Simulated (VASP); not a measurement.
The cell holds one Zr (hcp) (0 0 0 1) slab, with vacuum along c, ions free to move until forces fall under 0.03 eV/Å, no reconstruction beyond this cell, dipole correction on.

Data:

```xyz
6
Lattice="3.2298 0.0000 0.0000 -1.6149 2.7971 0.0000 0.0000 0.0000 30.6375" Properties=species:S:1:pos:R:3 pbc="T T T"
Zr     1.6149     0.9324    11.3966
Zr     0.0000     1.8647     8.9677
Zr     1.6149     0.9324    16.6098
Zr     0.0000     1.8647    14.0277
Zr     1.6149     0.9324    21.6699
Zr     0.0000     1.8647    19.2410
```

Method: PBE GGA, VASP's PBE PAW potentials (set 64) (plane waves; VASP 6.6.1). Numerical set-up: 400 eV cut-off, 10×10×1 Γ-centred mesh, first-order Methfessel-Paxton smearing of 0.10 eV, potentials Zr_sv.

Slab and bulk use different k-meshes, so the surface energy is good to a few per cent at best.

**Question.** Predict its surface energy, work function, band gap (on the k-mesh).

**Answer.** 
```yaml
surface_energy: 1.60 J/m^2
work_function: 4.16 eV
band gap (on the k-mesh): none (metal, semimetal or under 0.01 eV)
```

The cell is a thin slab with vacuum, built from Zr (hcp): (001) face.
